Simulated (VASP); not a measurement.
Consider the following.

```xyz
1
Lattice="-3.0671 3.0671 3.0671 3.0671 -3.0671 3.0671 3.0671 3.0671 -3.0671" Properties=species:S:1:pos:R:3 pbc="T T T"
Cs     0.0000     0.0000     0.0000
```

The numbers are results of PW91 GGA, VASP's PBE PAW potentials (set 64) (plane waves; VASP), not measurements. Numerical set-up: 520 eV cut-off, 10×10×10 Γ-centred mesh, tetrahedra with Blöchl corrections, potentials Cs_sv, 8 bands. Four of these bands are semicore, so the density of states well above the Fermi level lacks the higher bands, and its fall at the top of the range comes from this cut, not from caesium.

Unless said otherwise, spin-orbit coupling is left out, though it shifts the bands of the heavy elements here.

Task: Tabulate the total density of states (states/eV per cell) against energy (eV; zero at the valence-band maximum or, without a gap, the Fermi level).

Result: 
```
E (eV)  DOS (states/eV)
------  ---------------
-9.96              0.00
-9.57              0.00
-9.28              0.00
-8.89              0.00
-8.60              0.00
-8.21              0.00
-7.91              0.00
-7.52              0.00
-7.23              0.00
-6.84              0.00
-6.55              0.00
-6.16              0.00
-5.87              0.00
-5.48              0.00
-5.09              0.00
-4.80              0.00
-4.41              0.00
-4.11              0.00
-3.73              0.00
-3.43              0.00
-3.04              0.00
-2.75              0.00
-2.36              0.00
-2.07              0.00
-1.68              0.01
-1.39              0.27
-1.00              0.47
-0.61              0.70
-0.32              0.91
0.07               1.59
0.37               1.37
0.76               1.17
1.05               2.90
1.44               2.55
1.73               3.02
2.12               1.53
2.41               1.48
2.80               2.16
3.09               3.13
3.48               0.05
```
Within 2 eV below the Fermi level the largest weight inside VASP's projection spheres is Cs s, then Cs p.

The compound is Cs in the bcc structure. It was relaxed first.
